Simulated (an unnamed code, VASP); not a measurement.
# PbO in two plane-wave programs

One calculation is typed for both programs; each brings its own data sets. How far apart do they land? The cell is generated by rule, not measured, and may not be a known phase. The cell is taken from a series of runs on this material, whose earlier steps may have relaxed, scaled, displaced or heated it; both programs get it as it stands.

Main program and level: unnamed code; plane waves, with VASP 6.6.1 beside it; PBEsol.

The structure was built from a prototype and need not be the compound's stable phase.

### 1. Set-up

It takes space group I-42m (No. 121, tetragonal). Conventional cell: a = 5.300 Å, b = 5.300 Å, c = 12.188 Å, α = 90.00°, β = 90.00°, γ = 90.00°. Pb has 3 O at 2.16 to 2.37 Å nearest. O has 4 Pb at 2.37 Å nearest. O has 2 Pb at 2.16 Å nearest. Farther neighbours and most contacts between anions are not listed.

### 2. VASP: relaxation of cell and atoms, PBEsol

The relaxed volume is the usual yardstick between codes: in a stiff, nearly cubic crystal its relative difference is about their pressure difference at one cell divided by the bulk modulus.

Lines of VASP's logs that name or quote its potential files are left out.

INCAR reads:

```
SYSTEM = PbO
PREC = Accurate
ENCUT = 600
EDIFF = 1E-07
NELM = 120
ISMEAR = 0
SIGMA = 0.01
LREAL = .FALSE.
ALGO = Normal
GGA = PS
NBANDS = 49
LORBIT = 11
LWAVE = .FALSE.
LCHARG = .FALSE.
ISIF = 3
IBRION = 2
NSW = 80
EDIFFG = -0.005
LASPH = .TRUE.
GGA_COMPAT = .FALSE.
NELMIN = 4
EFERMI = MIDGAP
KPAR = 2
```

POSCAR reads:

```
PbO
1.0
   -2.6498430000      2.6498430000      6.0940690000
    2.6498430000     -2.6498430000      6.0940690000
    2.6498430000      2.6498430000     -6.0940690000
Pb O
4 4
Direct
    0.8872010441      0.3494922063      0.0000000000
    0.3494922063      0.8872010441      0.0000000000
    0.1127990379      0.1127990379      0.4622911622
    0.6505078758      0.6505078758      0.5377088378
    0.5000000000      0.0000000000      0.5000000000
    0.0000000000      0.5000000000      0.5000000000
    0.6830439563      0.6830439563      0.0000000000
    0.3169560437      0.3169560437      0.0000000000
```

KPOINTS reads:

```
Automatic mesh
0
Gamma
8 8 8
0 0 0
```

The projector-augmented-wave data sets are Pb_d and O (PBE family, release 64).

Launch:

```console
> mpirun -np 2 vasp_std
```

Numbers of over 12 decimals in the logs are rounded to 6 here.

The log of the run:

```text
[banner, memory and clock lines left out]
running    2 mpi-ranks, on    1 nodes
 distrk:  each k-point on    1 cores,    2 groups
 distr:  one band on    1 cores,    1 groups

 POSCAR found type information on POSCAR PbO
 POSCAR found :  2 types and       8 ions
|                                                                             |
|               ----> ADVICE to this user running VASP <----                  |
|                                                                             |
|     You enforced a specific xc type in the INCAR file but a different       |
|     [... a line on the potential file left out ...]
|     I HOPE YOU KNOW WHAT YOU ARE DOING!                                     |
|                                                                             |

 LDA part: xc-table for (Slater+PW92), standard interpolation
 POSCAR, INCAR and KPOINTS ok, starting setup
 FFT: planning ... GRIDC
 FFT: planning ... GRID_SOFT
 FFT: planning ... GRID
 WAVECAR not read
 entering main loop
       N       E                     dE             d eps       ncg     rms          rms(c)
DAV:   1     0.114492801413E+04    0.11449E+04   -0.41329E+04  5782   0.210E+03
DAV:   2     0.158753747992E+03   -0.98617E+03   -0.94927E+03  5838   0.569E+02
DAV:   3    -0.371025330264E+02   -0.19586E+03   -0.18451E+03  7716   0.262E+02
DAV:   4    -0.524648560956E+02   -0.15362E+02   -0.15164E+02  7730   0.738E+01
DAV:   5    -0.528031477931E+02   -0.33829E+00   -0.33782E+00  6948   0.116E+01    0.164E+01
DAV:   6    -0.447938715691E+02    0.80093E+01   -0.42517E+01  8388   0.420E+01    0.815E+00
DAV:   7    -0.443463443750E+02    0.44753E+00   -0.58602E+00  7328   0.145E+01    0.368E+00
DAV:   8    -0.443002361397E+02    0.46108E-01   -0.16814E+00  8306   0.704E+00    0.177E+00
DAV:   9    -0.442378278788E+02    0.62408E-01   -0.19910E-01  8244   0.392E+00    0.325E-01
DAV:  10    -0.442425448278E+02   -0.47169E-02   -0.38681E-02  6645   0.898E-01    0.145E-01
DAV:  11    -0.442432740198E+02   -0.72919E-03   -0.17879E-03  9019   0.333E-01    0.556E-02
DAV:  12    -0.442432860747E+02   -0.12055E-04   -0.18230E-04  6627   0.750E-02    0.343E-02
DAV:  13    -0.442432905769E+02   -0.45023E-05   -0.32055E-05  9003   0.522E-02    0.173E-02
DAV:  14    -0.442432898322E+02    0.74473E-06   -0.10820E-05  7588   0.222E-02    0.810E-03
DAV:  15    -0.442432889533E+02    0.87890E-06   -0.56312E-06  7976   0.147E-02    0.220E-03
DAV:  16    -0.442432887735E+02    0.17981E-06   -0.65103E-07  6665   0.499E-03    0.755E-04
DAV:  17    -0.442432887839E+02   -0.10397E-07   -0.41572E-08  4125   0.186E-03
   1 F= -.44243289E+02 E0= -.44243289E+02  d E =-.442433E+02
[... from here on, the cycles between the ionic steps are left out ...]
   2 F= -.44243509E+02 E0= -.44243509E+02  d E =-.220406E-03
   3 F= -.44243515E+02 E0= -.44243515E+02  d E =-.226045E-03
   4 F= -.44243688E+02 E0= -.44243688E+02  d E =-.173662E-03
   5 F= -.44243738E+02 E0= -.44243738E+02  d E =-.223328E-03
   6 F= -.44243808E+02 E0= -.44243808E+02  d E =-.698757E-04
   7 F= -.44243855E+02 E0= -.44243855E+02  d E =-.116762E-03
   8 F= -.44243927E+02 E0= -.44243927E+02  d E =-.725587E-04
 ZBRENT: can't locate minimum, use default step
 trial-energy change:   -0.000073  1 .order   -0.000073   -0.000082   -0.000064
 step:   6.1340(harm=  6.7561)  dis= 0.00904  next Energy=   -44.244036 (dE=-0.181E-03)
 bond charge predicted
       N       E                     dE             d eps       ncg     rms          rms(c)
DAV:   1    -0.442427095832E+02    0.12179E-02   -0.52588E-01  5786   0.310E+00    0.120E-01
DAV:   2    -0.442440777099E+02   -0.13681E-02   -0.15009E-02  7297   0.661E-01    0.522E-02
DAV:   3    -0.442440505349E+02    0.27175E-04   -0.35904E-04  7740   0.114E-01    0.338E-02
DAV:   4    -0.442440314524E+02    0.19082E-04   -0.69044E-05  7865   0.393E-02    0.156E-02
DAV:   5    -0.442440283663E+02    0.30861E-05   -0.22994E-05  7894   0.259E-02    0.468E-03
DAV:   6    -0.442440285026E+02   -0.13629E-06   -0.45928E-06  7234   0.133E-02    0.346E-03
DAV:   7    -0.442440284107E+02    0.91859E-07   -0.46496E-07  6084   0.441E-03
   9 F= -.44244028E+02 E0= -.44244028E+02  d E =-.173492E-03
 curvature:  -5.86 expect dE=-0.139E-04 dE for cont linesearch -0.595E-06
 trial: gam= 0.05595 g(F)=  0.227E-05 g(S)=  0.958E-07 ort = 0.309E-05 (trialstep = 0.245E+01)
 search vector abs. value=  0.301E-05
 reached required accuracy - stopping structural energy minimisation
```

From OUTCAR (step 2):

```text
ion  position               nearest neighbor table
   1  0.887  0.349  0.000-   7 2.16   6 2.37   5 2.37   8 2.98   2 3.46   2 3.76   2 3.76   4 3.78
                             3 3.78   2 4.03   4 4.06   3 4.06
   2  0.349  0.887  0.000-   7 2.16   5 2.37   6 2.37   8 2.98   1 3.46   1 3.76   1 3.76   4 3.78
                             3 3.78   1 4.03   4 4.06   3 4.06
   3  0.113  0.113  0.462-   8 2.16   5 2.37   6 2.37   7 2.98   4 3.46   4 3.76   4 3.76   1 3.78
                             2 3.78   4 4.03   1 4.06   2 4.06
   4  0.651  0.651  0.538-   8 2.16   6 2.37   5 2.37   7 2.98   3 3.46   3 3.76   3 3.76   1 3.78
                             2 3.78   3 4.03   1 4.06   2 4.06
   5  0.500  0.000  0.500-   4 2.37   3 2.37   1 2.37   2 2.37
   6  0.000  0.500  0.500-   4 2.37   3 2.37   2 2.37   1 2.37
   7  0.683  0.683  0.000-   1 2.16   2 2.16   3 2.98   4 2.98
   8  0.317  0.317  0.000-   3 2.16   4 2.16   2 2.98   1 2.98

  LATTYP: Found a body centered tetragonal cell.
 ALAT       =     5.2996860000
 C/A-ratio  =     2.2997849307

 Subroutine GETGRP returns: Found  8 space group operations
 (whereof  8 operations were pure point group operations)

The static configuration has the point symmetry D_2d.

 Found     59 irreducible k-points:

   k-points           NKPTS =     59   k-points in BZ     NKDIM =     59   number of bands    NBANDS=     49

   dimension x,y,z NGX =    60 NGY =   60 NGZ =   60
   dimension x,y,z NGXF=   120 NGYF=  120 NGZF=  120

   ENCUT  =  600.0 eV  44.10 Ry    6.64 a.u.  14.29 14.29 14.29*2*pi/ulx,y,z

   NELECT =      80.0000    total number of electrons

 k-points in reciprocal lattice and weights: Automatic mesh
   0.00000000  0.00000000  0.00000000       0.002
   0.12500000  0.00000000  0.00000000       0.016
   0.25000000  0.00000000  0.00000000       0.016
   0.37500000  0.00000000  0.00000000       0.016
   0.50000000  0.00000000  0.00000000       0.008
   0.12500000  0.12500000  0.00000000       0.016
   0.25000000  0.12500000  0.00000000       0.031
   0.37500000  0.12500000  0.00000000       0.031
   0.50000000  0.12500000  0.00000000       0.031
[...]
-0.37500000 -0.37500000  0.37500000       0.004
   0.50000000  0.50000000  0.50000000       0.002

 average (electrostatic) potential at core
       1 -91.8416       2 -91.8416       3 -91.8416       4 -91.8416       5 -70.2233
       6 -70.2233       7 -69.7495       8 -69.7494

 E-fermi :   4.6582

 k-point     1 :       0.0000    0.0000    0.0000
  band No.  band energies     occupation
    ...
     36       2.6594      2.00000
     37       2.6594      2.00000
     38       3.6765      2.00000
     39       4.4654      2.00000
     40       4.4654      2.00000
     41       4.8510      0.00000
     42       7.2554      0.00000
     43       7.3402      0.00000
     44       7.6454      0.00000
     45       7.7217      0.00000
    ...

 k-point     2 :       0.1250    0.0000    0.0000
  band No.  band energies     occupation
    ...
     36       2.6189      2.00000
     37       2.6666      2.00000
     38       3.6235      2.00000
     39       4.1985      2.00000
     40       4.2982      2.00000
     41       5.2556      0.00000
     42       6.9496      0.00000
     43       7.5506      0.00000
     44       7.6722      0.00000
     45       8.0394      0.00000
    ...

 k-point     3 :       0.2500    0.0000    0.0000
  band No.  band energies     occupation
    ...
     36       2.4732      2.00000
     37       2.7273      2.00000
     38       3.5067      2.00000
     39       3.8001      2.00000
     40       3.9813      2.00000
     41       6.0068      0.00000
     42       6.7637      0.00000
     43       7.5888      0.00000
     44       7.8257      0.00000
     45       8.4719      0.00000
    ...

  Total       -0.0017601     -0.0017601      0.0031122      0.0000000     -0.0000000      0.0000000
  in kB       -0.0165295     -0.0165295      0.0292279      0.0000000     -0.0000000      0.0000000
  external PRESSURE =      -0.0012770 kB  Pullay stress =       0.0000000 kB

  energy-cutoff  :      600.00
  volume of cell :      170.60
      direct lattice vectors                 reciprocal lattice vectors
    -2.647282794  2.647282794  6.085836719     0.000000000  0.188872908  0.082157972
     2.647282794 -2.647282794  6.085836719     0.188872908  0.000000000  0.082157972
     2.647282794  2.647282794 -6.085836719     0.188872908  0.188872908  0.000000000

 POSITION                                       TOTAL-FORCE (eV/Angst)
 -----------------------------------------------------------------------------------
     -1.42610      1.42610      7.53146        -0.002225      0.002225      0.000217
      1.42610     -1.42610      7.53146         0.002225     -0.002225      0.000217
      1.22118      1.22118     -1.44563        -0.002225     -0.002225     -0.000217
      1.42610      1.42610      4.64021         0.002225      0.002225     -0.000217
      0.00000      2.64728      0.00000        -0.000000     -0.000000     -0.000000
      2.64728      0.00000      0.00000         0.000000      0.000000     -0.000000
      0.00000      0.00000      8.32992         0.000000      0.000000      0.001917
      0.00000      0.00000      3.84176        -0.000000     -0.000000     -0.001917
 -----------------------------------------------------------------------------------
    total drift:                                0.000001      0.000001     -0.001552

  FREE ENERGIE OF THE ION-ELECTRON SYSTEM (eV)
  ---------------------------------------------------
  free  energy   TOTEN  =       -44.2440284107 eV

  energy  without entropy=      -44.2440284107  energy(sigma->0) =      -44.24402841

 reached required accuracy - stopping structural energy minimisation

 total charge
# of ion       s       p       d       tot
------------------------------------------
    1        1.422   0.592   9.865  11.879
    2        1.422   0.592   9.865  11.879
    3        1.422   0.592   9.865  11.879
    4        1.422   0.592   9.865  11.879
    5        1.580   3.329   0.000   4.909
    6        1.580   3.329   0.000   4.909
    7        1.576   3.332   0.000   4.908
    8        1.576   3.332   0.000   4.908
--------------------------------------------------
tot         11.998  15.689  39.460  67.147

[... 3 further parts left out ...]
```

CONTCAR:

```
PbO
   1.00000000000000
    -2.6472827935000089    2.6472827935000089    6.0858367189429563
     2.6472827935000089   -2.6472827935000089    6.0858367189429563
     2.6472827935000089    2.6472827935000089   -6.0858367189429563
  Pb              O
     4     4
Direct
     0.8881219625198420    0.3494177770011954    0.0000000000000000
     0.3494177770011954    0.8881219625198420    0.0000000000000000
     0.1118781194801576    0.1118781194801576    0.4612958144813605
     0.6505823050988060    0.6505823050988060    0.5387041855186394
     0.5000000000000000    0.0000000000000000    0.5000000000000000
     0.0000000000000000    0.5000000000000000    0.5000000000000000
     0.6843690753281448    0.6843690753281448    0.0000000000000000
     0.3156309246718551    0.3156309246718551    0.0000000000000000
```

The gap is read on the k-mesh alone, so it is an upper bound where the band edges lie off the mesh. The PAW data sets were made with PBE, which is usual practice but a small mismatch for other functionals. The run keeps the 8 symmetry operations of its start, so it cannot find a distortion of lower symmetry.

[end of part 1 of 2]

[Lines on the potential files, build, host, timing and source positions are cut from VASP's logs without a mark.]

[Logs are printed without paths, hosts, clocks, repeated set-up lines and the standing remarks that a program may print on its own settings, such as how far it seeks lower states.]

[Hosts, paths, dates, database ids (printed as entryN), source tags and the programs' standing remarks are cut or masked in the printed files.]

[VASP runs that did not converge can be left out without a line of their own.]
